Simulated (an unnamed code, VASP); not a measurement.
# Ni (Ni(111)): VASP beside the unnamed code, part 2 of 3

Wanted: the spread between two codes on one cell, functional and k mesh.

VASP 6.6.1 and the unnamed code.

So far: Set-up; VASP: single point, PBE.

## 3. The unnamed code: single point, PBE

Level of this step: the unnamed code beside VASP: Kohn-Sham DFT, plane waves, PBE (unnamed code).

The unnamed code runs on its default PAW (the set named soft_2) files.

The same cell, functional, mesh and smearing now go to the unnamed code, which takes its cutoff from its data sets.

Contents of input.yaml:

```yaml
crystal:
  lattice:
    - [2.4890158698, 0.0, 0.0]
    - [1.2445079349, 2.1555509736, 0.0]
    - [0.0, 0.0, 30.1936376853]
  atoms:
    - { symbol: Ni, position: [0.0, 0.0, 0.2980760415], spin: 1.0 }
    - { symbol: Ni, position: [0.3333333333, 0.3333333333, 0.3653840277], spin: 1.0 }
    - { symbol: Ni, position: [0.6666666667, 0.6666666667, 0.4326920138], spin: 1.0 }
    - { symbol: Ni, position: [0.0, 0.0, 0.5], spin: 1.0 }
    - { symbol: Ni, position: [0.3333333333, 0.3333333333, 0.5673079862], spin: 1.0 }
    - { symbol: Ni, position: [0.6666666667, 0.6666666667, 0.6346159723], spin: 1.0 }
    - { symbol: Ni, position: [0.0, 0.0, 0.7019239585], spin: 1.0 }
hamiltonian:
  xc: pbe
  pseudopotentials: { kind: paw }
magnetization:
  spin_polarized: true
kpoints:
  mp_grid: { grid: [6, 6, 1] }
scf:
  occupations: { method: methfessel_paxton, width: 0.1 }
  n_extra_bands: 10
efield:
  axis: 3
  dipole_correction: true
  ramp_width: 0.04
output:
  forces: true
  eigenvalues: true
```

Run with:

```sh
> dft run input.yaml --threads 4 --pin off --max-ram 9216MiB --backend cpu --events-out ev --progress --plain --runs-dir out
```

Numbers of over 12 decimals in the logs are rounded to 6 here.

The log of the run:

```text
Warning: the band count 73 (scf.n_extra_bands) hosts the net moment |M| = 7.0000 μB (N_el = 126) but caps the reachable moment at 2·n_bands − N_el = 20.0000 μB, below the 80 bands that the automatic rule leaves for it — a moment growing past the seed, or the majority channel's smearing tail, pins there with fewer empty majority states than that count leaves; raise or omit scf.n_extra_bands unless the cap is intended
scf.n_extra_bands = 10 over 63 filled bands (N_el = 126.0): the run solves 73 bands
Engine: dft, aarch64-unknown-linux-gnu
Pseudopotentials: kind: paw
Pseudopotential: Ni, paw, valence charge 18, recommended cutoff 420 eV (normal), Ni.paw
Functional definition: PBE
  parameter kappa = 0.804
  parameter beta = 0.066725
  exchange = pbe_x(kappa = kappa, mu = beta*pi^2/3)
  correlation = pbe_c(beta = beta)
Crystal: 7 atoms, lattice volume = 161.995 Å³
Basis set: ecut = 420 eV, 3035 PW (Γ), exchange–correlation on 36×36×432 points (8 copies of the dense FFT grid, shifted against one another)
Bands: 73, of which v1, the nominal top of the filled ones, is band 63 counted from 1 (62 counted from 0)
Symmetry: 6 space group operations
k-points: 7 of 36 (time reversal used)
Non-local potential: Ni, projectors of the file, l = 0: 3, l = 1: 2, l = 2: 3, l = 3: 1
PAW form: soft (Blöchl's): semilocal exchange-correlation on the pseudo side does not see the compensation charge
PAW one-centre angular grid: Ni, 590 points (default); XC on 64 Gauss nodes
Initial density: superposition of atomic densities (neutral atoms: chi_scale 0, normalization atom)
Starting moments: Σ|m| = 7 μB on 7 of 7 sites
Initial wavefunctions: pseudopotential atomic-orbital guess
Functional: x = pbe(κ = 0.804, μ = 0.219515), c = pbe(β = 0.066725)
SCF iter   1: F=—  HF=-40870.153355 eV  |F-HF|=—  |Δ(HF+E_count)|=         —  Δρ=3.13e-2 (↑3.13e-2 ↓1.90e-2)  dr2=4.50e0  dr2_m=4.88e-1  M=5.009 μB ∫|m|=5.502 μB  β_m=1.00  ethr=3.10e-3  p=0.000 e·Å  D=3.87e-13 V/Å  ΔV_dip=-0.00 eV  dr2_dipole=8.61e-9  V_vac-E_F(+/−)=7.23/7.23 eV  ⟨swp⟩=7.0  Hψ=4355  notcnv=0
Mixer restart at iter 1: flushing history
efield: sawtooth ramp at fractional position 0.9800 (placed from the atoms, in the widest stretch of the axis that holds none; the zero of the levels goes with the place), width 0.0400; the density the first Hamiltonian is built on has a dipole p = 0.000 e·Å; the dipole correction subtracts the counter field D = 3.87e-13 V/Å, which shifts the + side's vacuum level by -0.00 eV against the − side's; the planar-averaged density in the ramp window peaks in size at 1.4e-5 e/Å³
preconditioner: auto → LDOS  [metal: Δε(μ)=0.038 eV  Ē_g=5.226 eV  σ=0.100 eV  W_gap=0.21  n_scr=24 (ndim 8)  ℏωp=24.4 eV  f_vac=0.492  D(μ)=11.60/eV (n_scr^D=160)]
spin=Collinear: LDOS preconditioning applied to the charge; magnetization (m = ρ↑ − ρ↓) channel mixes plain (no charge-response kernel on spin).
SCF iter   2: F=—  HF=-40871.147374 eV  |F-HF|=—  |Δ(HF+E_count)|=   9.94e-1  Δρ=1.49e-2 (↑1.49e-2 ↓1.02e-2)  dr2=5.34e-1  dr2_m=3.27e-2  M=4.946 μB ∫|m|=5.677 μB  β_m=0.29  ethr=3.10e-3  p=0.000 e·Å  D=1.76e-5 V/Å  ΔV_dip=-0.00 eV  dr2_dipole=8.25e-7  V_vac-E_F(+/−)=6.24/6.24 eV  ⟨swp⟩=2.4  Hψ=1799  notcnv=0  defer=29
density mixer auto → msr1: a metal under ldos (density of states about μ 3.65 of a free-electron gas's, 24 screened modes)
SCF iter   3: F=—  HF=-40873.311221 eV  |F-HF|=—  |Δ(HF+E_count)|=    2.16e0  Δρ=7.33e-3 (↑7.33e-3 ↓7.27e-3)  dr2=1.28e-1  dr2_m=2.18e-2  M=4.945 μB ∫|m|=5.655 μB  β_m=0.49  ethr=4.24e-4  p=0.000 e·Å  D=5.40e-6 V/Å  ΔV_dip=-0.00 eV  dr2_dipole=2.94e-9  V_vac-E_F(+/−)=5.81/5.81 eV  ⟨swp⟩=2.6  Hψ=1653  notcnv=0  defer=29
SCF iter   4: F=—  HF=-40875.963000 eV  |F-HF|=—  |Δ(HF+E_count)|=    2.65e0  Δρ=8.33e-3 (↑6.58e-3 ↓8.33e-3)  dr2=2.04e-1  dr2_m=7.56e-3  M=4.912 μB ∫|m|=5.593 μB  β_m=0.75  ethr=1.02e-4  p=0.000 e·Å  D=3.50e-6 V/Å  ΔV_dip=-0.00 eV  dr2_dipole=1.09e-7  V_vac-E_F(+/−)=5.45/5.45 eV  ⟨swp⟩=2.9  Hψ=2125  notcnv=0  defer=29
SCF iter   5: F=—  HF=-40876.864038 eV  |F-HF|=—  |Δ(HF+E_count)|=   9.01e-1  Δρ=5.63e-3 (↑3.80e-3 ↓5.63e-3)  dr2=6.72e-2  dr2_m=1.73e-2  M=4.742 μB ∫|m|=5.455 μB  β_m=0.81  ethr=1.02e-4  p=0.000 e·Å  D=1.36e-5 V/Å  ΔV_dip=-0.00 eV  dr2_dipole=6.49e-7  V_vac-E_F(+/−)=5.19/5.19 eV  ⟨swp⟩=3.6  Hψ=2119  notcnv=0  defer=29
SCF iter   6: F=—  HF=-40876.884196 eV  |F-HF|=—  |Δ(HF+E_count)|=   2.02e-2  Δρ=4.64e-3 (↑3.43e-3 ↓4.64e-3)  dr2=6.70e-2  dr2_m=2.28e-3  M=4.727 μB ∫|m|=5.450 μB  β_m=0.66  ethr=5.33e-5  p=-0.000 e·Å  D=-2.99e-5 V/Å  ΔV_dip=0.00 eV  dr2_dipole=1.09e-5  V_vac-E_F(+/−)=5.18/5.18 eV  ⟨swp⟩=2.8  Hψ=2321  notcnv=0  defer=27
SCF iter   7: F=—  HF=-40876.865011 eV  |F-HF|=—  |Δ(HF+E_count)|=   1.92e-2  Δρ=1.19e-3 (↑8.08e-4 ↓1.19e-3)  dr2=3.94e-3  dr2_m=3.22e-4  M=4.728 μB ∫|m|=5.463 μB  β_m=0.57  ethr=5.32e-5  p=0.000 e·Å  D=4.43e-5 V/Å  ΔV_dip=-0.00 eV  dr2_dipole=1.02e-5  V_vac-E_F(+/−)=5.10/5.10 eV  ⟨swp⟩=2.1  Hψ=1667  notcnv=0  defer=27
[...]
SCF iter  20: F=—  HF=-40876.838108 eV  |F-HF|=—  |Δ(HF+E_count)|=   2.52e-6  S|Δr|=    0.00e0  Δρ=6.36e-5 (↑5.23e-5 ↓6.36e-5)  dr2=2.30e-5  dr2_m=1.91e-7  M=4.724 μB ∫|m|=5.464 μB  β_m=0.59  ethr=1.02e-8  p=0.000 e·Å  D=6.41e-5 V/Å  ΔV_dip=-0.00 eV  dr2_dipole=8.80e-6  V_vac-E_F(+/−)=5.09/5.09 eV  ⟨swp⟩=2.0  Hψ=1454  notcnv=0  defer=27
SCF iter  21: F=—  HF=-40876.838106 eV  |F-HF|=—  |Δ(HF+E_count)|=   1.86e-6  S|Δr|=    0.00e0  Δρ=2.07e-5 (↑2.07e-5 ↓1.66e-5)  dr2=2.17e-6  dr2_m=8.16e-8  M=4.724 μB ∫|m|=5.464 μB  β_m=0.51  ethr=1.02e-8  p=0.000 e·Å  D=5.32e-6 V/Å  ΔV_dip=-0.00 eV  dr2_dipole=5.50e-7  V_vac-E_F(+/−)=5.09/5.09 eV  ⟨swp⟩=2.0  Hψ=1437  notcnv=0  defer=27
SCF iter  22: F=—  HF=-40876.838106 eV  |F-HF|=—  |Δ(HF+E_count)|=   1.90e-7  S|Δr|=    0.00e0  Δρ=1.56e-5 (↑1.23e-5 ↓1.56e-5)  dr2=6.96e-7  dr2_m=1.31e-7  M=4.724 μB ∫|m|=5.464 μB  β_m=0.48  ethr=1.72e-9  p=0.000 e·Å  D=7.83e-6 V/Å  ΔV_dip=-0.00 eV  dr2_dipole=2.47e-7  V_vac-E_F(+/−)=5.09/5.09 eV  ⟨swp⟩=2.2  Hψ=1469  notcnv=0  defer=27
SCF iter  23: F=—  HF=-40876.838107 eV  |F-HF|=—  |Δ(HF+E_count)|=   3.60e-7  S|Δr|=    0.00e0  Δρ=9.19e-6 (↑5.55e-6 ↓9.19e-6)  dr2=1.01e-7  dr2_m=6.89e-8  M=4.724 μB ∫|m|=5.464 μB  β_m=0.56  ethr=5.52e-10  p=0.000 e·Å  D=2.04e-7 V/Å  ΔV_dip=-0.00 eV  dr2_dipole=9.49e-9  V_vac-E_F(+/−)=5.09/5.09 eV  ⟨swp⟩=2.1  Hψ=1417  notcnv=0  defer=27
SCF iter  24: F=—  HF=-40876.838107 eV  |F-HF|=—  |Δ(HF+E_count)|=   1.00e-7  S|Δr|=    0.00e0  Δρ=8.64e-6 (↑3.26e-6 ↓8.64e-6)  dr2=3.01e-7  dr2_m=3.56e-8  M=4.724 μB ∫|m|=5.464 μB  β_m=0.67  ethr=7.94e-11  p=-0.000 e·Å  D=-3.47e-6 V/Å  ΔV_dip=0.00 eV  dr2_dipole=1.48e-7  V_vac-E_F(+/−)=5.09/5.09 eV  ⟨swp⟩=10.9  Hψ=4531  notcnv=0  recentre
SCF iter  25: F=—  HF=-40876.838107 eV  |F-HF|=—  |Δ(HF+E_count)|=   8.44e-9  S|Δr|=    0.00e0  Δρ=9.26e-6 (↑4.62e-6 ↓9.26e-6)  dr2=5.85e-7  dr2_m=1.30e-8  M=4.724 μB ∫|m|=5.464 μB  β_m=0.51  ethr=8.05e-11  p=-0.000 e·Å  D=-1.42e-6 V/Å  ΔV_dip=0.00 eV  dr2_dipole=2.93e-7  V_vac-E_F(+/−)=5.09/5.09 eV  ⟨swp⟩=2.0  Hψ=1469  notcnv=0
SCF iter  26: F=—  HF=-40876.838107 eV  |F-HF|=—  |Δ(HF+E_count)|=   5.12e-8  S|Δr|=    0.00e0  Δρ=2.87e-6 (↑1.91e-6 ↓2.87e-6)  dr2=2.32e-7  dr2_m=7.78e-10  M=4.724 μB ∫|m|=5.464 μB  β_m=0.46  ethr=8.05e-11  p=-0.000 e·Å  D=-3.51e-7 V/Å  ΔV_dip=0.00 eV  dr2_dipole=1.55e-7  V_vac-E_F(+/−)=5.09/5.09 eV  ⟨swp⟩=2.0  Hψ=1448  notcnv=0
SCF iter  27: F=—  HF=-40876.838107 eV  |F-HF|=—  |Δ(HF+E_count)|=   1.86e-9  S|Δr|=    0.00e0  Δρ=2.15e-6 (↑1.24e-6 ↓2.15e-6)  dr2=1.00e-7  dr2_m=2.08e-9  M=4.724 μB ∫|m|=5.464 μB  β_m=0.43  ethr=8.05e-11  p=-0.000 e·Å  D=-8.08e-7 V/Å  ΔV_dip=0.00 eV  dr2_dipole=7.19e-8  V_vac-E_F(+/−)=5.09/5.09 eV  ⟨swp⟩=1.1  Hψ=996  notcnv=0
SCF iter  28: F=-40876.838107 eV  HF=-40876.838107 eV  |F-HF|=3.38e-8  |Δ(HF+E_count)|=   3.90e-8  S|Δr|=    0.00e0  Δρ=3.52e-6 (↑1.33e-6 ↓3.52e-6)  dr2=4.37e-8  dr2_m=6.70e-9  M=4.724 μB ∫|m|=5.464 μB  ethr=7.94e-11  p=-0.000 e·Å  D=-9.76e-8 V/Å  ΔV_dip=0.00 eV  dr2_dipole=2.05e-8  V_vac-E_F(+/−)=5.09/5.09 eV  ⟨swp⟩=5.1  Hψ=3130  notcnv=0
SCF 1 converged in 28 iterations: F = -40876.838107 eV  dr2 = 4.37e-8
  greatest PAW one-centre occupation: 1.001 electrons in one spin orbital (limit 2), on the Ni atom at site 0 (counted from 0), in its partial waves of l = 1
this state was not tested for a lower state beside it, because cold or Methfessel-Paxton smearing, or corrected tetrahedra, fill the levels in a way that the test cannot read (fill_not_monotonic; see scf.lower_state_search)
SCF converged after 28 iterations
Magnetization: 4.7241 μB (65.3620 up, 60.6380 down)
Absolute magnetization: 5.4698 μB (∫|ρ↑−ρ↓|, with the PAW one-centre terms)
Spin contamination: 0.0628 ħ² per cell (⟨S²⟩ above its minimum at these occupations)
Per-site moments (μB) at R_I (Å): [(0.765198, 1.026719), (0.732117, 1.026719), (0.687326, 1.026719), (0.655414, 1.026719), (0.687326, 1.026719), (0.732098, 1.026719), (0.765195, 1.026719)]
Free energy (F): -40876.838107 eV
Harris-Foulkes:  -40876.838107 eV  (|F-HF|=3.38e-8)
Internal energy: -40876.838492 eV  (E = F + TS)
E sigma→0 (E₀):  -40876.838203 eV
Entropy (-TS):   0.000385 eV (0.055 meV/atom)
Fermi energy:    5.885569 eV
Dipole field:    D = -0.000214 V/Å  (p = -0.000192 e·Å, saw-weighted, corrected)
Work function:   Φ+ = 5.0920 eV   Φ− = 5.0855 eV
Levels:          The Fermi level and band energies are counted from a zero that moves with the ramp; work functions are not
--- Per-component energies (eV) ---
  E_band       = -3524.970505
  E_kinetic    = 1971.955968
  E_local      = -406232.856928  (includes V_loc(G=0)·N_el)
  E_nonlocal   = 4453.811098
  E_hartree    = 200363.265499
  E_xc         = -590.560694
  E_vxc        = -761.237804  (∫ρ·V_xc dr)
  E_paw        = -11411.760391  (= ΣΔE_a)
  E_vpaw       = -3683.193281  (= ΣTr[D̂ρ^β])
  E_aug_tail   = 0.003811  (compensation charges beyond the density's cutoff)
  E_efield     = 0.000000  (sawtooth field / dipole correction)
  E_vefield    = 0.000000  (∫n·V_field dr)
  E_ewald      = 170569.303144
  E_smearing   = 0.000385  (= −TS)
  E_closure    = 0.000000  (closes the sum)
  Σ components = -40876.838107   (vs F -40876.838107, Δ=0.00e0)
--- Forces (eV/Å), atoms counted from 1 ---
  atom   1  Ni     0.00000000    -0.00000000     0.16509201
  atom   2  Ni    -0.00000000    -0.00000000    -0.11346724
  atom   3  Ni    -0.00000000    -0.00000000    -0.04686132
  atom   4  Ni    -0.00000000    -0.00000000    -0.00000650
  atom   5  Ni     0.00000000    -0.00000000     0.04686641
  atom   6  Ni     0.00000000     0.00000000     0.11347381
  atom   7  Ni    -0.00000000     0.00000000    -0.16507816
  max |Σ_I F_I| component: 1.90e-5 eV/Å
--- Band table (eV; the first three rows and the last of 14) ---
  k-point 0 ↑: bands = [... 59 lower, 4.6477, 4.6477, 4.7973, 4.7973, 5.0373, 5.0373, 5.1651, 5.1651, ... 6 higher]
  k-point 1 ↑: bands = [... 59 lower, 4.5463, 4.5981, 4.7265, 4.8559, 4.9250, 5.0461, 5.1729, 5.2730, ... 6 higher]
  k-point 2 ↑: bands = [... 59 lower, 4.9664, 4.9795, 5.0220, 5.0953, 5.1628, 5.2048, 5.3089, 5.6272, ... 6 higher]
  k-point 6 ↓: bands = [... 59 lower, 5.9397, 6.0209, 6.0209, 6.0455, 10.8982, 10.9189, 10.9190, 10.9797, ... 6 higher]
```

It took 14 s on 4 threads of Arm Neoverse V2, shared host; peak memory 0.54 GiB.

In the SCF lines HF is the Harris–Foulkes energy and dr2 the Hartree energy of the density residual, in eV; the loop may stop once dr2 is under the threshold and the program's other checks hold. Hψ counts applications of the Hamiltonian.

## 4. Differences

Known differences besides the potentials themselves: the data sets hold 126 valence electrons in the unnamed code (default PAW (the set named soft_2) files) and 70 in VASP; the cutoff is 420 eV in the unnamed code and 350 eV in VASP (PREC = Normal); VASP leaves aspherical gradient terms in its spheres out (LASPH is not set), the unnamed code keeps them; site moments are counted in spheres of each program's own size. Total energies have different zeros and are not compared.

Both answers:

```csv
quantity,unnamed code,VASP,difference
total moment (μB),4.72,4.72,0.00
moment on Ni1 (μB),0.77,0.74,+0.03
moment on Ni7 (μB),0.77,0.74,+0.03
moment on Ni2 (μB),0.73,0.70,+0.03
moment on Ni6 (μB),0.73,0.70,+0.03
moment on Ni3 (μB),0.69,0.66,+0.03
moment on Ni5 (μB),0.69,0.66,+0.03
moment on Ni4 (μB),0.66,0.63,+0.03
"work function, lower of the two faces (eV)",5.09,5.09,0.00
"work function, higher of the two faces (eV)",5.09,5.09,0.00
```

Forces (eV/Å; atoms numbered as in POSCAR):

```csv
atom,"unnamed code x, y, z","VASP x, y, z"
Ni1,"0.000, 0.000, 0.165","0.000, 0.000, 0.169"
Ni2,"0.000, 0.000, -0.113","0.000, 0.000, -0.129"
Ni3,"0.000, 0.000, -0.047","0.000, 0.000, -0.044"
Ni4,"0.000, 0.000, 0.000","0.000, 0.000, 0.000"
Ni5,"0.000, 0.000, 0.047","0.000, 0.000, 0.044"
Ni6,"0.000, 0.000, 0.113","0.000, 0.000, 0.129"
Ni7,"0.000, 0.000, -0.165","0.000, 0.000, -0.169"
```

The forces differ by 5.1 meV/Å r.m.s., which is 7.6 % of the r.m.s. force of 0.07 eV/Å (both taken over all components). VASP's log warns that it found no field-free region in the vacuum, so its work functions are uncertain.

## 5. VASP: single point, LDA

A single point gives forces, pressure and levels at one fixed geometry, so differences don't come from the geometry; what else differs is listed under the comparison.

Contents of INCAR:

```
SYSTEM = Ni
PREC = Normal
ENCUT = 350
EDIFF = 1E-06
NELM = 120
ISMEAR = 1
SIGMA = 0.1
LREAL = .FALSE.
ALGO = Normal
GGA = CA
NBANDS = 46
ISPIN = 2
MAGMOM = 1 1 1 1 1 1 1
LMAXMIX = 4
LORBIT = 11
LWAVE = .FALSE.
LCHARG = .FALSE.
KPAR = 4
IDIPOL = 3
LDIPOL = .TRUE.
DIPOL = 0.5 0.5 0.5
LVHAR = .TRUE.
LVACPOTAV = .TRUE.
```

Contents of POSCAR:

```
Ni
1.0
    2.4890158698      0.0000000000      0.0000000000
    1.2445079349      2.1555509736      0.0000000000
    0.0000000000      0.0000000000     30.1936376853
Ni
7
Direct
    0.0000000000      0.0000000000      0.2980760415
    0.3333333333      0.3333333333      0.3653840277
    0.6666666667      0.6666666667      0.4326920138
    0.0000000000      0.0000000000      0.5000000000
    0.3333333333      0.3333333333      0.5673079862
    0.6666666667      0.6666666667      0.6346159723
    0.0000000000      0.0000000000      0.7019239585
```

Contents of KPOINTS:

```
Automatic mesh
0
Gamma
12 12 1
0 0 0
```

Potentials, in the order of the species: Ni (PBE family, release 64).

Run with:

```sh
> mpirun -np 4 vasp_std
```

The log of the run:

```text
[banner, memory and clock lines left out]
running    4 mpi-ranks, on    1 nodes
[...]
|                                                                             |
|               ----> ADVICE to this user running VASP <----                  |
|                                                                             |
|     You enforced a specific xc type in the INCAR file but a different       |
|     [... a line on the potential file left out ...]
|     I HOPE YOU KNOW WHAT YOU ARE DOING!                                     |
|                                                                             |

 LDA part: xc-table for (Slater(with rela. corr.)+CA(PZ))
 , standard interpolation
 POSCAR, INCAR and KPOINTS ok, starting setup
[...]
entering main loop
       N       E                     dE             d eps       ncg     rms          rms(c)
DAV:   1     0.448543589522E+03    0.44854E+03   -0.25367E+04  3528   0.137E+03
DAV:   2    -0.154967877019E+02   -0.46404E+03   -0.44505E+03  3502   0.330E+02
DAV:   3    -0.523386318888E+02   -0.36842E+02   -0.34536E+02  3694   0.129E+02
DAV:   4    -0.530034795200E+02   -0.66485E+00   -0.65694E+00  3942   0.193E+01
[...]
DAV:  44    -0.441423653005E+02   -0.27732E-05   -0.54043E-07  2162   0.882E-03    0.318E-03
DAV:  45    -0.441423663864E+02   -0.10859E-05   -0.40231E-07  2030   0.884E-03    0.488E-03
DAV:  46    -0.441423668912E+02   -0.50481E-06   -0.22929E-07  2018   0.555E-03
 [... a notice as in an earlier step ...]

   1 F= -.44142367E+02 E0= -.44141201E+02  d E =-.349782E-02  mag=     4.2976
```

From OUTCAR (step 5):

```text
  Total       -9.9843035     -9.9843035     -7.8592591     -0.0000000      0.0000000      0.0000000
  in kB      -98.7476918    -98.7476918    -77.7303788     -0.0000000      0.0000000      0.0000000
  external PRESSURE =     -91.7419208 kB  Pullay stress =       0.0000000 kB

 POSITION                                       TOTAL-FORCE (eV/Angst)
 -----------------------------------------------------------------------------------
      0.00000      0.00000      9.00000        -0.000000     -0.000000      0.713451
      1.24451      0.71852     11.03227        -0.000000      0.000000     -0.116403
      2.48902      1.43703     13.06455        -0.000000      0.000000     -0.041562
      0.00000      0.00000     15.09682         0.000000     -0.000000      0.000000
      1.24451      0.71852     17.12909         0.000000     -0.000000      0.041562
      2.48902      1.43703     19.16136         0.000000     -0.000000      0.116403
      0.00000      0.00000     21.19364         0.000000      0.000000     -0.713451
 -----------------------------------------------------------------------------------
    total drift:                                0.000000      0.000000      0.000000

  FREE ENERGIE OF THE ION-ELECTRON SYSTEM (eV)
  ---------------------------------------------------
  free  energy   TOTEN  =       -44.1423668912 eV

  energy  without entropy=      -44.1388690714  energy(sigma->0) =      -44.14120095

 magnetization (x)
# of ion       s       p       d       tot
------------------------------------------
    1       -0.004  -0.018   0.629   0.606
    2       -0.007  -0.020   0.679   0.652
    3       -0.004  -0.019   0.636   0.612
    4       -0.007  -0.019   0.636   0.610
    5       -0.004  -0.019   0.636   0.612
    6       -0.007  -0.020   0.679   0.652
    7       -0.004  -0.018   0.629   0.606
--------------------------------------------------
tot         -0.038  -0.134   4.522   4.350

[... 1 part as in an earlier step ...]

[... 2 further parts left out ...]
[key lines of the parts left out:]
E-fermi :   1.3470
```

The PAW data sets were made with PBE, though LDA sets exist; this is a small mismatch.

## 6. The unnamed code: single point, LDA

The same cell, functional (in two slightly different forms), mesh and smearing now go to the unnamed code, which takes its cutoff from its data sets.

Changes to input.yaml since step 3:

```diff
@@ -14,3 +14,3 @@
 hamiltonian:
-  xc: pbe
+  xc: lda
   pseudopotentials: { kind: paw }
@@ -19,3 +19,3 @@
 kpoints:
-  mp_grid: { grid: [6, 6, 1] }
+  mp_grid: { grid: [12, 12, 1] }
 scf:
@@ -30 +30,5 @@
   eigenvalues: true
+  write_density: true
+  write_potential: true
+  elf: true
+  volumetric_format: npy
```

Run with:

```sh
> dft run input.yaml --threads 4 --pin off --max-ram 9216MiB --backend cpu --events-out ev --progress --plain --runs-dir out
```

The log of the run:

```text
[...]
Crystal: 7 atoms, lattice volume = 161.995 Å³
Basis set: ecut = 420 eV, 3035 PW (Γ)
Bands: 73, of which v1, the nominal top of the filled ones, is band 63 counted from 1 (62 counted from 0)
Symmetry: 6 space group operations
k-points: 19 of 144 (time reversal used)
[...]
k-point 1 ↑: bands = [... 59 lower, 4.2970, 4.2970, 4.3769, 4.4036, 4.4500, 4.6717, 4.6821, 4.8490, ... 6 higher]
  k-point 2 ↑: bands = [... 59 lower, 4.1641, 4.2309, 4.3251, 4.4710, 4.5652, 4.6855, 4.8512, 4.9188, ... 6 higher]
  k-point 18 ↓: bands = [... 59 lower, 5.4531, 5.5588, 5.5588, 5.5591, 10.5175, 10.5272, 10.5272, 10.6158, ... 6 higher]
[key lines of the parts left out:]
SCF converged after 57 iterations
Magnetization: 4.6014 μB (65.3007 up, 60.6993 down)
Free energy (F): -40411.556636 eV
Fermi energy:    5.487935 eV
Dipole field:    D = 0.000012 V/Å  (p = 0.000011 e·Å, saw-weighted, corrected)
Work function:   Φ+ = 5.4503 eV   Φ− = 5.4506 eV
```

Run time: 87 s. Hardware: 4 threads; peak memory 0.66 GiB.

Between step 4 and this run (LDA and k-mesh 12×12×1) the value for the work function top moves from 5.09 eV to 5.45 eV (+7 %).

[end of part 2 of 3]

[Lines on the potential files, build, host, timing and source positions are cut from VASP's logs without a mark.]

[Logs are printed without paths, hosts, clocks, repeated set-up lines and the standing remarks that a program may print on its own settings, such as how far it seeks lower states.]

[Hosts, paths, dates, database ids (printed as entryN), source tags and the programs' standing remarks are cut or masked in the printed files.]

[VASP's PBE data sets in a run with another functional are called a small mismatch above; for pressures it isn't always small: they can move by 1 GPa and more.]
